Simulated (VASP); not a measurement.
Level of theory: PBEsol GGA, VASP's PBE PAW potentials (set 64) (plane waves; VASP).

A VASP calculation is set up with these files.

**POSCAR**
```
AlN
1.0
  3.1132802064   0.0000000000   0.0000000000
 -1.5566401032   2.6961797421   0.0000000000
  0.0000000000   0.0000000000   4.9837141637
Al N
2 2
Cartesian
 -0.0000015566   1.7974540601   0.0001215319
  1.5566416598   0.8987256820   2.4919786137
 -0.0000015566   1.7974540601   1.9036572787
  1.5566416598   0.8987256820   4.3955143605
```

KPOINTS:
```
Automatic mesh
0
Gamma
7 7 4
0 0 0
```

**INCAR**
```
SYSTEM = AlN
PREC = Accurate
ENCUT = 530
EDIFF = 1E-6
NELM = 100
ALGO = Normal
LREAL = .FALSE.
LASPH = .TRUE.
ISMEAR = 0
SIGMA = 0.05
GGA = PS
LWAVE = .FALSE.
LCHARG = .FALSE.
IBRION = 2
ISIF = 3
NSW = 60
EDIFFG = -0.02
```

POTCAR, in this order: Al N (PBE.64 set). Program: vasp_std.

Output of the run:

OUTCAR:
```
 ion  position               nearest neighbor table
   1  0.333  0.667  0.000-   4 1.89   4 1.89   4 1.89   3 1.90   2 3.07   2 3.07   2 3.07   2 3.07
                             2 3.07   2 3.07
   2  0.667  0.333  0.500-   3 1.89   3 1.89   3 1.89   4 1.90   1 3.07   1 3.07   1 3.07   1 3.07
                             1 3.07   1 3.07
   3  0.333  0.667  0.382-   2 1.89   2 1.89   2 1.89   1 1.90
   4  0.667  0.333  0.882-   1 1.89   1 1.89   1 1.89   2 1.90
  LATTYP: Found a hexagonal cell.
 ALAT       =     3.1132802064
 C/A-ratio  =     1.6007920371
 Subroutine PRICEL returns:
 Original cell was already a primitive cell.
 Subroutine GETGRP returns: Found 12 space group operations
The static configuration has the point symmetry C_3v.
 The point group associated with its full space group is C_6v.
The dynamic configuration has the point symmetry C_3v.
 Subroutine INISYM returns: Found 12 space group operations
 Subroutine IBZKPT returns following result:
 Found     24 irreducible k-points:

 Following reciprocal coordinates:
            Coordinates               Weight
  0.000000  0.000000  0.000000      1.000000
  0.142857  0.000000  0.000000      6.000000
  0.285714  0.000000  0.000000      6.000000
  0.428571  0.000000  0.000000      6.000000
  0.142857  0.142857  0.000000      6.000000
  0.285714  0.142857  0.000000     12.000000
  0.428571  0.142857  0.000000      6.000000
  0.285714  0.285714  0.000000      6.000000
  0.000000  0.000000  0.250000      2.000000
  0.142857  0.000000  0.250000     12.000000
  0.285714  0.000000  0.250000     12.000000
  0.428571  0.000000  0.250000     12.000000
  0.142857  0.142857  0.250000     12.000000
  0.285714  0.142857  0.250000     24.000000
  0.428571  0.142857  0.250000     12.000000
  0.285714  0.285714  0.250000     12.000000
  0.000000  0.000000  0.500000      1.000000
  0.142857  0.000000  0.500000      6.000000
  0.285714  0.000000  0.500000      6.000000
  0.428571  0.000000  0.500000      6.000000
  0.142857  0.142857  0.500000      6.000000
  0.285714  0.142857  0.500000     12.000000
  0.428571  0.142857  0.500000      6.000000
  0.285714  0.285714  0.500000      6.000000
   k-points           NKPTS =     24   k-points in BZ     NKDIM =     24   number of bands    NBANDS=     12
   number of dos      NEDOS =    301   number of ions     NIONS =      4
   total plane-waves  NPLWV =  23040
   dimension x,y,z NGX =    24 NGY =   24 NGZ =   40
   dimension x,y,z NGXF=    48 NGYF=   48 NGZF=   80
   ions per type =               2   2
   PREC   = accura    normal or accurate (medium, high low for compatibility)
   ISTART =      0    job   : 0-new  1-cont  2-samecut
   ICHARG =      2    charge: 1-file 2-atom 10-const
   ISPIN  =      1    spin polarized calculation?
   LNONCOLLINEAR =      F non collinear calculations
   LSORBIT =      F    spin-orbit coupling
   INIWAV =      1    electr: 0-lowe 1-rand  2-diag
   ENCUT  =  530.0 eV  38.95 Ry    6.24 a.u.   5.84  5.84  9.36*2*pi/ulx,y,z
   NELM   =    100;   NELMIN=  2; NELMDL= -5     # of ELM steps
   EDIFF  = 0.1E-05   stopping-criterion for ELM
   LREAL  =      F    real-space projection
   NLSPLINE    = F    spline interpolate recip. space projectors
   LMAXMIX     =    2 max onsite mixed and CHGCAR
   VOSKOWN=      0    Vosko Wilk Nusair interpolation
   EDIFFG = -.2E-01   stopping-criterion for IOM
   NSW    =     60    number of steps for IOM
   NBLOCK =      1;   KBLOCK =     60    inner block; outer block
   IBRION =      2    ionic relax: 0-MD 1-quasi-New 2-CG
   NFREE  =      1    steps in history (QN), initial steepest desc. (CG)
   ISIF   =      3    stress and relaxation
   ISYM   =      2    0-nonsym 1-usesym 2-fastsym
   TEIN   =    0.0    initial temperature
   TEBEG  =    0.0;   TEEND  =   0.0 temperature during run
...
```

OSZICAR:
```
       N       E                     dE             d eps       ncg     rms          rms(c)
DAV:   1     0.533211449809E+02    0.53321E+02   -0.78106E+03   576   0.122E+03
DAV:   2    -0.312709572981E+02   -0.84592E+02   -0.75797E+02   844   0.227E+02
DAV:   3    -0.357184264319E+02   -0.44475E+01   -0.44151E+01   752   0.564E+01
DAV:   4    -0.357588012807E+02   -0.40375E-01   -0.40356E-01   644   0.616E+00
DAV:   5    -0.357593237930E+02   -0.52251E-03   -0.52249E-03   740   0.721E-01    0.117E+01
DAV:   6    -0.313755805626E+02    0.43837E+01   -0.15406E+01   692   0.299E+01    0.426E+00
DAV:   7    -0.313474573315E+02    0.28123E-01   -0.55878E-01   632   0.599E+00    0.283E+00
DAV:   8    -0.313159075254E+02    0.31550E-01   -0.74770E-02   644   0.286E+00    0.446E-01
DAV:   9    -0.313117500130E+02    0.41575E-02   -0.16380E-02   728   0.957E-01    0.236E-01
DAV:  10    -0.313120391628E+02   -0.28915E-03   -0.11548E-03   652   0.267E-01    0.139E-01
DAV:  11    -0.313119837771E+02    0.55386E-04   -0.13682E-04   688   0.953E-02    0.292E-02
DAV:  12    -0.313119833552E+02    0.42192E-06   -0.26406E-06   620   0.178E-02
   1 F= -.31311983E+02 E0= -.31311983E+02  d E =-.313120E+02
```

OUTCAR:
```
------------------------ aborting loop because EDIFF is reached ----------------------------------------
  FORCE on cell =-STRESS in cart. coord.  units (eV):
  Direction    XX          YY          ZZ          XY          YZ          ZX
  --------------------------------------------------------------------------------------
  Total        0.0022765      0.0022765     -0.0131742      0.0000000      0.0000000     -0.0000000
  in kB        0.0871864      0.0871864     -0.5045606      0.0000000      0.0000000     -0.0000000
  external PRESSURE =      -0.1100626 kB  Pullay stress =       0.0000000 kB
  volume of cell :       41.83
      direct lattice vectors                 reciprocal lattice vectors
     3.113280206  0.000000000  0.000000000     0.321204625  0.185447577  0.000000000
    -1.556640103  2.696179742  0.000000000     0.000000000  0.370895154  0.000000000
     0.000000000  0.000000000  4.983714164     0.000000000  0.000000000  0.200653562
  FREE ENERGIE OF THE ION-ELECTRON SYSTEM (eV)
  ---------------------------------------------------
  free  energy   TOTEN  =       -31.3119833552 eV

  energy  without entropy=      -31.3119833552  energy(sigma->0) =      -31.31198336

 reached required accuracy - stopping structural energy minimisation
```
(Selected blocks of OUTCAR.)

File OUTCAR:
```
 val. band max:        6.0532053453   @ k =   0.0000   0.0000   0.0000

 cond. band min:      10.1673606410   @ k =   0.0000   0.0000   0.0000


 Fermi energy:         6.2933325711

 k-point     1 :       0.0000    0.0000    0.0000
  band No.  band energies     occupation
      1      -9.1092      2.00000
      2      -6.9292      2.00000
      3       0.0017      2.00000
      4       5.1770      2.00000
      5       5.1770      2.00000
      6       5.8307      2.00000
      7       5.8307      2.00000
      8       6.0532      2.00000
      9      10.1674      0.00000
     10      12.6041      0.00000
     11      16.5466      0.00000
     12      17.0754      0.00000

 k-point     2 :       0.1429    0.0000    0.0000
  band No.  band energies     occupation
      1      -8.8500      2.00000
      2      -6.7861      2.00000
      3       0.3106      2.00000
      4       4.0681      2.00000
      5       4.8043      2.00000
      6       4.8691      2.00000
      7       5.7777      2.00000
      8       5.9295      2.00000
      9      11.1917      0.00000
     10      13.4933      0.00000
     11      15.4567      0.00000
     12      15.8426      0.00000

 k-point     3 :       0.2857    0.0000    0.0000
  band No.  band energies     occupation
      1      -8.1455      2.00000
      2      -6.4799      2.00000
      3       1.1844      2.00000
      4       2.0817      2.00000
      5       3.1735      2.00000
      6       4.3362      2.00000
      7       5.4428      2.00000
      8       5.5688      2.00000
      9      12.2345      0.00000
     10      13.1474      0.00000
     11      13.8658      0.00000
     12      16.1954      0.00000

 k-point     4 :       0.4286    0.0000    0.0000
  band No.  band energies     occupation
      1      -7.3046      2.00000
      2      -6.3721      2.00000
      3       0.7342      2.00000
      4       2.0156      2.00000
      5       2.3701      2.00000
      6       3.9873      2.00000
...
```

The compound is AlN in the wurtzite structure. It was relaxed first. The start is the result of an earlier pass.
